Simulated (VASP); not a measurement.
Computed with r2SCAN meta-GGA, VASP's PBE PAW potentials (set 64) (plane waves; VASP).

VASP input:

**INCAR**
```
LASPH=.TRUE.   ! aspherical one-centre terms
ISMEAR=1
PREC=Accurate
NSW=60
ISIF=3   ! ions, shape and volume
ENCUT=400
EDIFF=1E-6   ! SCF stop (eV)
LREAL=.FALSE.
IBRION=2   ! conjugate gradients
ALGO=Normal   ! blocked Davidson
METAGGA=R2SCAN
LWAVE=.FALSE.
EDIFFG=-0.01
LCHARG=.FALSE.
SIGMA=0.1   ! width (eV)
NELM=100
LMAXMIX=4   ! l cut-off of mixed one-centre charges
LMIXTAU=.TRUE.
SYSTEM=Zn
```

### KPOINTS
```
Regular mesh
0
gamma
15 15 15
```

File POSCAR:
```
Zn
1
   -1.5579540000     1.5579540000     1.5579540000
    1.5579540000    -1.5579540000     1.5579540000
    1.5579540000     1.5579540000    -1.5579540000
Zn
1
Direct
  0.0000000000   0.0000000000   0.0000000000
```

POTCAR, in this order: Zn (PBE.64 set). Program: vasp_std.

The run wrote:

### OSZICAR
```
       N       E                     dE             d eps       ncg     rms          rms(c)
DAV:   1     0.226616009718E+02    0.22662E+02   -0.60959E+03  2464   0.164E+03
DAV:   2    -0.966284628936E+01   -0.32324E+02   -0.31056E+02  2432   0.190E+02
DAV:   3    -0.103152919611E+02   -0.65245E+00   -0.65201E+00  2744   0.314E+01
DAV:   4    -0.103167148800E+02   -0.14229E-02   -0.14229E-02  2664   0.141E+00
DAV:   5    -0.103167165885E+02   -0.17085E-05   -0.17086E-05  2612   0.459E-02    0.292E+00
DAV:   6    -0.856995547475E+01    0.17468E+01   -0.17384E+00  2752   0.307E+01    0.305E+00
DAV:   7    -0.877367876802E+01   -0.20372E+00   -0.29816E-01  2890   0.116E+01    0.163E+00
DAV:   8    -0.878092576486E+01   -0.72470E-02   -0.15347E-02  2534   0.207E+00    0.487E-01
DAV:   9    -0.878589425855E+01   -0.49685E-02   -0.18188E-02  2474   0.245E+00    0.935E-02
DAV:  10    -0.878756479470E+01   -0.16705E-02   -0.13873E-03  2484   0.490E-01    0.126E-01
DAV:  11    -0.878740679490E+01    0.15800E-03   -0.40438E-04  2636   0.257E-01    0.502E-02
DAV:  12    -0.878785329471E+01   -0.44650E-03   -0.57982E-04  2538   0.439E-01    0.605E-03
DAV:  13    -0.878786289565E+01   -0.96009E-05   -0.31461E-05  2500   0.626E-02    0.179E-03
DAV:  14    -0.878786270356E+01    0.19209E-06   -0.74621E-07  2018   0.115E-02
   1 F= -.87878627E+01 E0= -.87878079E+01  d E =-.878786E+01
       N       E                     dE             d eps       ncg     rms          rms(c)
DAV:   1    -0.943371573476E+01   -0.64585E+00   -0.75164E+00  2720   0.564E+01    0.579E+00
DAV:   2    -0.884036862072E+01    0.59335E+00   -0.35110E+00  2692   0.433E+01    0.173E+00
DAV:   3    -0.880799218356E+01    0.32376E-01   -0.97213E-02  2856   0.667E+00    0.105E+00
DAV:   4    -0.877383891324E+01    0.34153E-01   -0.50959E-02  3080   0.390E+00    0.103E-01
DAV:   5    -0.879531784985E+01   -0.21479E-01   -0.45044E-03  2898   0.109E+00    0.589E-02
DAV:   6    -0.879956840870E+01   -0.42506E-02   -0.17204E-03  2436   0.603E-01    0.250E-02
DAV:   7    -0.879954166461E+01    0.26744E-04   -0.57847E-04  2412   0.362E-01    0.299E-02
DAV:   8    -0.879983587134E+01   -0.29421E-03   -0.13598E-04  2492   0.170E-01    0.550E-03
DAV:   9    -0.879985678175E+01   -0.20910E-04   -0.75762E-06  2650   0.448E-02    0.435E-03
DAV:  10    -0.879985874382E+01   -0.19621E-05   -0.36887E-06  2514   0.240E-02    0.561E-04
DAV:  11    -0.879985834880E+01    0.39502E-06   -0.39538E-08  1238   0.246E-03
   2 F= -.87998583E+01 E0= -.87998695E+01  d E =-.119956E-01
       N       E                     dE             d eps       ncg     rms          rms(c)
DAV:   1    -0.880436311948E+01   -0.45044E-02   -0.54656E-02  2708   0.514E+00    0.466E-01
DAV:   2    -0.880013404334E+01    0.42291E-02   -0.17143E-02  2698   0.301E+00    0.154E-01
DAV:   3    -0.879990726261E+01    0.22678E-03   -0.20006E-04  2428   0.246E-01    0.885E-02
DAV:   4    -0.879968873018E+01    0.21853E-03   -0.45011E-04  2974   0.363E-01    0.147E-02
DAV:   5    -0.879992801894E+01   -0.23929E-03   -0.81799E-05  2614   0.161E-01    0.316E-03
DAV:   6    -0.879992845103E+01   -0.43209E-06   -0.30145E-06  2530   0.241E-02
   3 F= -.87999285E+01 E0= -.87999333E+01  d E =-.120657E-01
       N       E                     dE             d eps       ncg     rms          rms(c)
DAV:   1    -0.880019756581E+01   -0.26955E-03   -0.34154E-03  2684   0.128E+00    0.119E-01
DAV:   2    -0.879997785532E+01    0.21971E-03   -0.11338E-03  2694   0.776E-01    0.386E-02
DAV:   3    -0.879994712587E+01    0.30729E-04   -0.13252E-05  2438   0.653E-02    0.223E-02
DAV:   4    -0.879992325068E+01    0.23875E-04   -0.26977E-05  2974   0.890E-02    0.340E-03
DAV:   5    -0.879993535411E+01   -0.12103E-04   -0.47515E-06  2710   0.384E-02    0.786E-04
DAV:   6    -0.879993585714E+01   -0.50303E-06   -0.18459E-07  1252   0.609E-03
   4 F= -.87999359E+01 E0= -.87999429E+01  d E =-.120732E-01
       N       E                     dE             d eps       ncg     rms          rms(c)
DAV:   1    -0.880252908977E+01   -0.25937E-02   -0.32322E-02  2710   0.395E+00    0.360E-01
DAV:   2    -0.879998560806E+01    0.25435E-02   -0.10235E-02  2698   0.232E+00    0.118E-01
DAV:   3    -0.879986091968E+01    0.12469E-03   -0.12035E-04  2428   0.192E-01    0.681E-02
DAV:   4    -0.879973777645E+01    0.12314E-03   -0.26499E-04  2974   0.278E-01    0.112E-02
DAV:   5    -0.879987944217E+01   -0.14167E-03   -0.47988E-05  2614   0.123E-01    0.241E-03
DAV:   6    -0.879987935806E+01    0.84114E-07   -0.18118E-06  2470   0.188E-02
   5 F= -.87998794E+01 E0= -.87998792E+01  d E =0.564991E-04
       N       E                     dE             d eps       ncg     rms          rms(c)
DAV:   1    -0.880135807931E+01   -0.14786E-02   -0.18122E-02  2700   0.294E+00    0.272E-01
DAV:   2    -0.880008580487E+01    0.12723E-02   -0.60005E-03  2694   0.179E+00    0.881E-02
DAV:   3    -0.879996492615E+01    0.12088E-03   -0.75715E-05  2444   0.159E-01    0.512E-02
DAV:   4    -0.879986463703E+01    0.10029E-03   -0.14593E-04  2990   0.208E-01    0.800E-03
DAV:   5    -0.879993412186E+01   -0.69485E-04   -0.25856E-05  2650   0.903E-02    0.181E-03
DAV:   6    -0.879993585722E+01   -0.17354E-05   -0.10700E-06  2128   0.147E-02    0.151E-03
DAV:   7    -0.879993431809E+01    0.15391E-05   -0.79181E-07  1356   0.170E-02    0.430E-04
DAV:   8    -0.879993474574E+01   -0.42765E-06   -0.72262E-08  1200   0.545E-03
   6 F= -.87999347E+01 E0= -.87999402E+01  d E =0.111140E-05
       N       E                     dE             d eps       ncg     rms          rms(c)
DAV:   1    -0.880004410390E+01   -0.10979E-03   -0.12893E-03  2710   0.787E-01    0.720E-02
DAV:   2    -0.879992089822E+01    0.12321E-03   -0.41596E-04  2698   0.470E-01    0.235E-02
DAV:   3    -0.879992250212E+01   -0.16039E-05   -0.51249E-06  2428   0.407E-02    0.136E-02
DAV:   4    -0.879992125210E+01    0.12500E-05   -0.10598E-05  2990   0.558E-02    0.222E-03
DAV:   5    -0.879992793061E+01   -0.66785E-05   -0.18985E-06  2420   0.246E-02    0.497E-04
DAV:   6    -0.879992767765E+01    0.25296E-06   -0.81078E-08  1200   0.413E-03
   7 F= -.87999277E+01 E0= -.87999318E+01  d E =0.817949E-05
```

**OUTCAR**
```
------------------------ aborting loop because EDIFF is reached ----------------------------------------
  FORCE on cell =-STRESS in cart. coord.  units (eV):
  Direction    XX          YY          ZZ          XY          YZ          ZX
  --------------------------------------------------------------------------------------
  Total       -0.0006999     -0.0006999     -0.0006999     -0.0000000     -0.0000000      0.0000000
  in kB       -0.0781972     -0.0781972     -0.0781972     -0.0000000     -0.0000000      0.0000000
  external PRESSURE =      -0.0781972 kB  Pullay stress =       0.0000000 kB
  volume of cell :       14.34
      direct lattice vectors                 reciprocal lattice vectors
    -1.530481616  1.530481616  1.530481616     0.000000000  0.326694548  0.326694548
     1.530481616 -1.530481616  1.530481616     0.326694548  0.000000000  0.326694548
     1.530481616  1.530481616 -1.530481616     0.326694548  0.326694548  0.000000000
 POSITION                                       TOTAL-FORCE (eV/Angst)
 -----------------------------------------------------------------------------------
     -1.53048      1.53048      1.53048         0.000000     -0.000000      0.000000
 -----------------------------------------------------------------------------------
    total drift:                                0.000000      0.000000     -0.000000
  FREE ENERGIE OF THE ION-ELECTRON SYSTEM (eV)
  ---------------------------------------------------
  free  energy   TOTEN  =        -8.7999276777 eV

  energy  without entropy=       -8.7999400609  energy(sigma->0) =       -8.79993181

 reached required accuracy - stopping structural energy minimisation
```
(Selected blocks of OUTCAR.)

**CONTCAR**
```
Zn
   1.00000000000000
    -1.5304816160323338    1.5304816160323338    1.5304816160323338
     1.5304816160323338   -1.5304816160323338    1.5304816160323338
     1.5304816160323338    1.5304816160323338   -1.5304816160323338
  Zn
     1
Direct
     1.0000000000000000    0.0000000000000000    0.0000000000000000
```

File OUTCAR:
```
 val. band max:        3.5951381821   @ k =   0.4000   0.1333   0.0000

 cond. band min:       3.7005050858   @ k =  -0.4667   0.4667   0.1333


 Fermi energy:         3.6140950995

 k-point     1 :       0.0000    0.0000    0.0000
  band No.  band energies     occupation
      1      -7.9486      2.00000
      2      -4.7766      2.00000
      3      -4.7765      2.00000
      4      -4.7765      2.00000
      5      -4.2058      2.00000
      6      -4.2058      2.00000
      7      24.9848      0.00000
      8      24.9848      0.00000
      9      24.9851      0.00000
     10      25.8928      0.00000

 k-point     2 :       0.0667    0.0000    0.0000
  band No.  band energies     occupation
      1      -7.7937      2.00000
      2      -4.7930      2.00000
      3      -4.7743      2.00000
      4      -4.7395      2.00000
      5      -4.2209      2.00000
      6      -4.2057      2.00000
      7      22.4097      0.00000
      8      23.6921      0.00000
      9      24.0601      0.00000
     10      24.8120      0.00000

 k-point     3 :       0.1333    0.0000    0.0000
  band No.  band energies     occupation
      1      -7.3389      2.00000
      2      -4.8374      2.00000
      3      -4.7640      2.00000
      4      -4.6309      2.00000
      5      -4.2550      2.00000
      6      -4.2027      2.00000
      7      18.6361      0.00000
      8      21.8083      0.00000
      9      22.3628      0.00000
     10      23.4201      0.00000

 k-point     4 :       0.2000    0.0000    0.0000
  band No.  band energies     occupation
      1      -6.6341      2.00000
      2      -4.9024      2.00000
      3      -4.7132      2.00000
      4      -4.4664      2.00000
      5      -4.2824      2.00000
      6      -4.1970      2.00000
      7      15.0003      0.00000
      8      20.0794      0.00000
      9      20.7959      0.00000
     10      22.2472      0.00000

 k-point     5 :       0.2667    0.0000    0.0000
...
```

Energy and stress use the plane-wave basis of the starting cell. This bcc Zn is a metal: the printed band maximum and minimum are only the levels on the k-mesh just below and above the Fermi energy, not the edges of a gap.

The structure was generated: Zn was put into the bcc type (Im-3m), which need not be its known phase. This run relaxes it. Symmetry was kept, so distortions that lower it aren't found.
